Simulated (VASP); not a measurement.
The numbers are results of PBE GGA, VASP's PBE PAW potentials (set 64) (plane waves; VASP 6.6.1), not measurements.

VASP ran on this input.

### INCAR
```
ENCUT = 500   ! plane-wave cut-off (eV)
ALGO = Normal   ! blocked Davidson
LASPH = .True.
PREC = Normal
NELM = 100
EDIFF = 1E-8   ! SCF stop (eV)
LREAL = .False.
GGA = PE   ! PBE
ISMEAR = 0   ! Gaussian
SIGMA = 0.01
LCHARG = .False.
LWAVE = .True.
SYSTEM = Sn
```

POSCAR:
```
Sn
1
    0.0000000000     3.2006500000     3.2006500000
    3.2006500000     0.0000000000     3.2006500000
    3.2006500000     3.2006500000     0.0000000000
Sn
2
Direct
  0.0000000000   0.0000000000   0.0000000000
  0.2500000000   0.2500000000   0.2500000000
```

KPOINTS:
```
Automatic mesh
0
Gamma
4 4 4
0 0 0
```

POTCAR, in this order: Sn_d_GW (PBE.64 set). Program: vasp_std.

What VASP printed:

OSZICAR:
```
       N       E                     dE             d eps       ncg     rms          rms(c)
DAV:   1     0.223682759143E+03    0.22368E+03   -0.10715E+04   354   0.100E+04
DAV:   2     0.188580083013E+02   -0.20482E+03   -0.20230E+03   552   0.862E+02
DAV:   3    -0.648174046093E+01   -0.25340E+02   -0.25021E+02   556   0.223E+02
DAV:   4    -0.740111393705E+01   -0.91937E+00   -0.91606E+00   472   0.409E+01
DAV:   5    -0.743822695425E+01   -0.37113E-01   -0.36924E-01   526   0.122E+01    0.432E+00
DAV:   6    -0.738322247090E+01    0.55004E-01   -0.40593E-02   494   0.106E+01    0.254E+00
DAV:   7    -0.735860846868E+01    0.24614E-01   -0.56263E-02   494   0.993E+00    0.166E-01
DAV:   8    -0.735984839977E+01   -0.12399E-02   -0.31577E-03   486   0.293E+00    0.109E-01
DAV:   9    -0.736065582588E+01   -0.80743E-03   -0.10534E-03   462   0.537E-01    0.642E-02
DAV:  10    -0.736064932549E+01    0.65004E-05   -0.41858E-05   488   0.899E-02    0.185E-02
DAV:  11    -0.736064775243E+01    0.15731E-05   -0.73275E-06   422   0.714E-02    0.392E-03
DAV:  12    -0.736064855755E+01   -0.80512E-06   -0.12428E-06   480   0.117E-02    0.125E-03
DAV:  13    -0.736064851771E+01    0.39837E-07   -0.40881E-08   280   0.159E-03    0.429E-04
DAV:  14    -0.736064858544E+01   -0.67726E-07   -0.12332E-08   284   0.227E-03    0.353E-05
DAV:  15    -0.736064857404E+01    0.11396E-07   -0.35299E-10   174   0.859E-04    0.224E-05
DAV:  16    -0.736064858245E+01   -0.84060E-08   -0.33393E-10   174   0.108E-03
   1 F= -.73606486E+01 E0= -.73604434E+01  d E =-.410329E-03
```

OUTCAR:
```
------------------------ aborting loop because EDIFF is reached ----------------------------------------
  FORCE on cell =-STRESS in cart. coord.  units (eV):
  Direction    XX          YY          ZZ          XY          YZ          ZX
  --------------------------------------------------------------------------------------
  Total        2.5674063      2.5674063      2.5674063      0.0000000      0.0000000      0.0000000
  in kB       62.7278845     62.7278845     62.7278845      0.0000000      0.0000000      0.0000000
  external PRESSURE =      62.7278845 kB  Pullay stress =       0.0000000 kB
  volume of cell :       65.58
      direct lattice vectors                 reciprocal lattice vectors
     0.000000000  3.200650000  3.200650000    -0.156218268  0.156218268  0.156218268
     3.200650000  0.000000000  3.200650000     0.156218268 -0.156218268  0.156218268
     3.200650000  3.200650000  0.000000000     0.156218268  0.156218268 -0.156218268
 POSITION                                       TOTAL-FORCE (eV/Angst)
 -----------------------------------------------------------------------------------
      0.00000      0.00000      0.00000        -0.000000     -0.000000     -0.000000
      1.60032      1.60032      1.60032         0.000000      0.000000      0.000000
 -----------------------------------------------------------------------------------
    total drift:                                0.000000      0.000000      0.000000
  FREE ENERGIE OF THE ION-ELECTRON SYSTEM (eV)
  ---------------------------------------------------
  free  energy   TOTEN  =        -7.3606485824 eV

  energy  without entropy=       -7.3602382536  energy(sigma->0) =       -7.36044342
```
(Selected blocks of OUTCAR.)

The compound is Sn in the diamond structure, grey tin, stable below 13 °C. This cell is one point of a volume scan, at 0.96 of the reference volume. The k-mesh is coarse (spacing up to 0.43 per Å, 2π included), so the numbers may not be converged in it.
